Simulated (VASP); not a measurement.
Output of a VASP run:

OSZICAR:
```
       N       E                     dE             d eps       ncg     rms          rms(c)
DAV:   1     0.114936188353E+04    0.11494E+04   -0.44952E+04  1496   0.118E+03
DAV:   2     0.947863441540E+02   -0.10546E+04   -0.10303E+04  1512   0.363E+02
DAV:   3    -0.438481868497E+02   -0.13863E+03   -0.13737E+03  1624   0.172E+02
DAV:   4    -0.503535465755E+02   -0.65054E+01   -0.64823E+01  1552   0.439E+01
DAV:   5    -0.505992776592E+02   -0.24573E+00   -0.24557E+00  1760   0.800E+00    0.702E+00
DAV:   6    -0.482620657585E+02    0.23372E+01   -0.54165E+00  1888   0.102E+01    0.384E+00
DAV:   7    -0.482281503728E+02    0.33915E-01   -0.15755E+00  1816   0.425E+00    0.215E+00
DAV:   8    -0.482363027661E+02   -0.81524E-02   -0.27463E-01  1752   0.294E+00    0.455E-01
DAV:   9    -0.482227435624E+02    0.13559E-01   -0.54460E-02  1744   0.118E+00    0.199E-01
DAV:  10    -0.482239127524E+02   -0.11692E-02   -0.72167E-03  1688   0.280E-01    0.123E-01
DAV:  11    -0.482243556704E+02   -0.44292E-03   -0.19222E-03  1496   0.147E-01    0.430E-02
DAV:  12    -0.482245388760E+02   -0.18321E-03   -0.17609E-04  1632   0.669E-02    0.320E-02
DAV:  13    -0.482250002485E+02   -0.46137E-03   -0.32301E-04  1528   0.699E-02    0.159E-02
DAV:  14    -0.482251266504E+02   -0.12640E-03   -0.42323E-05  1296   0.341E-02    0.128E-02
DAV:  15    -0.482253692405E+02   -0.24259E-03   -0.29573E-05  1096   0.164E-02    0.726E-03
DAV:  16    -0.482255863571E+02   -0.21712E-03   -0.28644E-05  1072   0.151E-02    0.424E-03
DAV:  17    -0.482256837431E+02   -0.97386E-04   -0.13809E-05  1048   0.141E-02    0.281E-03
DAV:  18    -0.482257280716E+02   -0.44328E-04   -0.31949E-06   968   0.735E-03    0.142E-03
DAV:  19    -0.482257554455E+02   -0.27374E-04   -0.35663E-06   944   0.498E-03    0.121E-03
DAV:  20    -0.482257725562E+02   -0.17111E-04   -0.84761E-07   920   0.407E-03    0.822E-04
DAV:  21    -0.482257861592E+02   -0.13603E-04   -0.11653E-06   904   0.242E-03    0.677E-04
DAV:  22    -0.482257950350E+02   -0.88758E-05   -0.37417E-07   912   0.240E-03
   1 F= -.48225795E+02 E0= -.48225795E+02  d E =-.482258E+02
       N       E                     dE             d eps       ncg     rms          rms(c)
DAV:   1    -0.482260965054E+02   -0.31035E-03   -0.96693E-02  1392   0.974E-01    0.544E-02
DAV:   2    -0.482263420491E+02   -0.24554E-03   -0.26345E-03  1776   0.232E-01    0.150E-02
DAV:   3    -0.482263449453E+02   -0.28963E-05   -0.82217E-05  1464   0.419E-02    0.131E-02
DAV:   4    -0.482263448091E+02    0.13623E-06   -0.54078E-06   840   0.108E-02
   2 F= -.48226345E+02 E0= -.48226345E+02  d E =-.549774E-03
       N       E                     dE             d eps       ncg     rms          rms(c)
DAV:   1    -0.482251552829E+02    0.11897E-02   -0.72325E-01  1352   0.267E+00    0.152E-01
DAV:   2    -0.482270493498E+02   -0.18941E-02   -0.20488E-02  1832   0.672E-01    0.417E-02
DAV:   3    -0.482270467626E+02    0.25872E-05   -0.50030E-04  1792   0.100E-01    0.356E-02
DAV:   4    -0.482270379373E+02    0.88253E-05   -0.38859E-05  1288   0.264E-02
   3 F= -.48227038E+02 E0= -.48227038E+02  d E =-.124290E-02
```

File OUTCAR:
```
------------------------ aborting loop because EDIFF is reached ----------------------------------------
  FORCE on cell =-STRESS in cart. coord.  units (eV):
  Direction    XX          YY          ZZ          XY          YZ          ZX
  --------------------------------------------------------------------------------------
  Total       -1.3971128      0.7158059      0.3598993      0.0000000      0.0000000      0.0000000
  in kB       -2.8819792      1.4765721      0.7424042      0.0000000      0.0000000      0.0000000
  external PRESSURE =      -0.2210010 kB  Pullay stress =       0.0000000 kB
  volume of cell :      776.70
      direct lattice vectors                 reciprocal lattice vectors
     4.395708072  0.000000000  0.000000000     0.227494634  0.000000000  0.000000000
     0.000000000  6.216469255  0.000000000     0.000000000  0.160863017  0.000000000
     0.000000000  0.000000000 28.423567452     0.000000000  0.000000000  0.035182072
 POSITION                                       TOTAL-FORCE (eV/Angst)
 -----------------------------------------------------------------------------------
      0.00000      0.00000      8.78845         0.000000      0.000000     -0.018451
      2.19785      3.10823     10.63514         0.000000      0.000000     -0.017105
      0.00000      0.00000     13.25946         0.000000      0.000000     -0.013278
      2.19785      3.10823     15.16410         0.000000      0.000000      0.013278
      0.00000      0.00000     17.78843         0.000000      0.000000      0.017105
      2.19785      3.10823     19.63511         0.000000      0.000000      0.018451
      2.19785      0.00000     10.65844         0.000000      0.000000      0.006842
      0.00000      3.10823      8.73760         0.000000      0.000000     -0.014029
      2.19785      0.00000     15.19160         0.000000      0.000000     -0.010745
      0.00000      3.10823     13.23196         0.000000      0.000000      0.010745
      2.19785      0.00000     19.68596         0.000000      0.000000      0.014029
      0.00000      3.10823     17.76512         0.000000      0.000000     -0.006842
 -----------------------------------------------------------------------------------
    total drift:                                0.000000      0.000000      0.000000
  FREE ENERGIE OF THE ION-ELECTRON SYSTEM (eV)
  ---------------------------------------------------
  free  energy   TOTEN  =       -48.2270379373 eV

  energy  without entropy=      -48.2270379373  energy(sigma->0) =      -48.22703794

 reached required accuracy - stopping structural energy minimisation
```
(Selected blocks of OUTCAR.)

POSCAR:
```
PbSe(110) slab
1
    4.3957080720     0.0000000000     0.0000000000
    0.0000000000     6.2164692546    -0.0000000000
   -0.0000000000    -0.0000000000    28.4235674516
Pb Se
6 6
Direct
  0.0000000000   0.0000000000   0.3090079938
  0.5000000000   0.5000000000   0.3743803537
  0.0000000000   0.0000000000   0.4663755112
  0.5000000000   0.5000000000   0.5336244888
  0.0000000000   0.0000000000   0.6256196463
  0.5000000000   0.5000000000   0.6909920062
  0.5000000000   0.0000000000   0.3751874199
  0.0000000000   0.5000000000   0.3074841734
  0.5000000000   0.0000000000   0.5348102502
  0.0000000000   0.5000000000   0.4651897498
  0.5000000000   0.0000000000   0.6925158266
  0.0000000000   0.5000000000   0.6248125801
```

Task: Write an INCAR and KPOINTS that could have produced this output.

Result: This is not unique; one that fits is the input of the run itself, PBE GGA, plane waves, VASP's PBE PAW potentials (set 64).

File KPOINTS:
```
Automatic mesh
0
gamma
5 4 1
```

### INCAR
```
SYSTEM = PbSe(110) slab
PREC = Normal
ENCUT = 400
EDIFF = 1E-5
NELM = 100
ALGO = Normal
LREAL = .FALSE.
LASPH = .TRUE.
ISMEAR = 0
SIGMA = 0.05
GGA = PE
LMAXMIX = 4
LWAVE = .TRUE.
LCHARG = .FALSE.
NELMIN = 4
LDIPOL = .TRUE.
IDIPOL = 3
DIPOL = 0.5 0.5 0.5
IBRION = 2
ISIF = 2
NSW = 120
EDIFFG = -0.03
```

POTCAR, in this order: Pb_d Se (PBE.64 set). Program: vasp_std.

The cell is a thin slab with vacuum, built from PbSe (rock salt): (110) face.
